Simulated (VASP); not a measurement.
Calculation: optB88-vdW, VASP's PBE PAW potentials (set 64) (plane waves; VASP 6.6.1).

VASP ran on this input.

### POSCAR
```
TiN
1
    0.0000000000     2.1645428468     2.1645428468
    2.1645428468     0.0000000000     2.1645428468
    2.1645428468     2.1645428468     0.0000000000
Ti N
1 1
Direct
  0.0000000000   0.0000000000   0.0000000000
  0.5000000000   0.5000000000   0.5000000000
```

INCAR:
```
SYSTEM = TiN
PREC = Accurate
ENCUT = 520
EDIFF = 1E-7
NELM = 100
ALGO = Normal
LREAL = .FALSE.
LASPH = .TRUE.
ISMEAR = 1
SIGMA = 0.1
GGA = BO
PARAM1 = 0.1833333333
PARAM2 = 0.22
LUSE_VDW = .TRUE.
AGGAC = 0.0
LMAXMIX = 4
LWAVE = .FALSE.
LCHARG = .FALSE.
ISIF = 2
```

KPOINTS:
```
Automatic mesh
0
Gamma
15 15 15
0 0 0
```

POTCAR, in this order: Ti_sv N (PBE.64 set). Program: vasp_std.

Output of the run:

### OSZICAR
```
       N       E                     dE             d eps       ncg     rms          rms(c)
DAV:   1     0.146924821167E+03    0.14692E+03   -0.88578E+03  2880   0.166E+03
DAV:   2    -0.762721002641E+01   -0.15455E+03   -0.14810E+03  3036   0.412E+02
DAV:   3    -0.203145136341E+02   -0.12687E+02   -0.12287E+02  3492   0.117E+02
DAV:   4    -0.208880410317E+02   -0.57353E+00   -0.57048E+00  4044   0.242E+01
DAV:   5    -0.209090085890E+02   -0.20968E-01   -0.20965E-01  3684   0.381E+00    0.172E+01
DAV:   6    -0.159392066251E+02    0.49698E+01   -0.36033E+01  3568   0.703E+01    0.704E+00
DAV:   7    -0.155142113537E+02    0.42500E+00   -0.47909E+00  3640   0.268E+01    0.442E+00
DAV:   8    -0.154745481772E+02    0.39663E-01   -0.59135E-01  3344   0.107E+01    0.124E+00
DAV:   9    -0.154695496222E+02    0.49986E-02   -0.46164E-02  4096   0.267E+00    0.107E+00
DAV:  10    -0.154602865573E+02    0.92631E-02   -0.69999E-02  3592   0.399E+00    0.219E-01
DAV:  11    -0.154596818028E+02    0.60475E-03   -0.26393E-03  3328   0.857E-01    0.663E-02
DAV:  12    -0.154596548909E+02    0.26912E-04   -0.25142E-04  4316   0.178E-01    0.455E-02
DAV:  13    -0.154596411913E+02    0.13700E-04   -0.61256E-05  2976   0.909E-02    0.921E-03
DAV:  14    -0.154596397127E+02    0.14786E-05   -0.71173E-06  4100   0.388E-02    0.309E-03
DAV:  15    -0.154596393128E+02    0.39999E-06   -0.39415E-07  3104   0.752E-03    0.124E-03
DAV:  16    -0.154596392505E+02    0.62280E-07   -0.64594E-08  1552   0.420E-03
   1 F= -.15459639E+02 E0= -.15459774E+02  d E =0.403843E-03
```

File OUTCAR:
```
------------------------ aborting loop because EDIFF is reached ----------------------------------------
  FORCE on cell =-STRESS in cart. coord.  units (eV):
  Direction    XX          YY          ZZ          XY          YZ          ZX
  --------------------------------------------------------------------------------------
  Total       -1.8235960     -1.8235960     -1.8235960     -0.0000000     -0.0000000     -0.0000000
  in kB     -144.0491391   -144.0491391   -144.0491391     -0.0000000     -0.0000000     -0.0000000
  external PRESSURE =    -144.0491391 kB  Pullay stress =       0.0000000 kB
  volume of cell :       20.28
      direct lattice vectors                 reciprocal lattice vectors
     0.000000000  2.164542847  2.164542847    -0.230995658  0.230995658  0.230995658
     2.164542847  0.000000000  2.164542847     0.230995658 -0.230995658  0.230995658
     2.164542847  2.164542847  0.000000000     0.230995658  0.230995658 -0.230995658
 POSITION                                       TOTAL-FORCE (eV/Angst)
 -----------------------------------------------------------------------------------
      0.00000      0.00000      0.00000        -0.000000     -0.000000      0.000000
      2.16454      2.16454      2.16454         0.000000      0.000000     -0.000000
 -----------------------------------------------------------------------------------
    total drift:                                0.000000     -0.000000     -0.000000
  FREE ENERGIE OF THE ION-ELECTRON SYSTEM (eV)
  ---------------------------------------------------
  free  energy   TOTEN  =       -15.4596392505 eV

  energy  without entropy=      -15.4600430940  energy(sigma->0) =      -15.45977386
```
(Selected blocks of OUTCAR.)

The compound is TiN in the rock salt structure. This cell is one point of a volume scan, at 1.06 of the reference volume. The electron count is odd and the run is not spin-polarised, which forces a metal.
